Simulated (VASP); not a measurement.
Input:

```xyz
6
Lattice="1.6269 -2.8178 0.0000 1.6269 2.8178 0.0000 0.0000 0.0000 13.3395" Properties=species:S:1:pos:R:3 pbc="T T T"
Mo     1.6269     0.9393     3.3349
Mo     1.6269    -0.9393    10.0046
Se     1.6269     0.9393    11.6266
Se     1.6269    -0.9393     4.9569
Se     1.6269    -0.9393     1.7128
Se     1.6269     0.9393     8.3825
```

The numbers are results of r2SCAN meta-GGA, VASP's PBE PAW potentials (set 64) (plane waves; VASP), not measurements. Run with 520 eV cut-off, 8×8×2 Γ-centred mesh, Gaussian smearing of 0.050 eV, potentials Mo_sv Se.

Q: The ions and cell shape at fixed volume are relaxed. Predict the relaxed structure.

A: 
```xyz
6
Lattice="1.6502 -2.8582 0.0000 1.6502 2.8582 0.0000 0.0000 0.0000 12.9649" Properties=species:S:1:pos:R:3 pbc="T T T"
Mo     1.6502     0.9527     3.2412
Mo     1.6502    -0.9527     9.7237
Se     1.6502     0.9527    11.3809
Se     1.6502    -0.9527     4.8984
Se     1.6502    -0.9527     1.5840
Se     1.6502     0.9527     8.0665
```
Space group P6_3/mmc (194), at a tolerance of 0.03 Å.

Q: How much energy does the relaxation gain?

A: The energy (σ→0) changes by -25.9 meV/atom, in 8 ionic steps.

The compound is MoSe2 in the 2H layered structure. This cell is one point of a volume scan, at 0.94 of the reference volume. Symmetry was kept, so distortions that lower it aren't found.
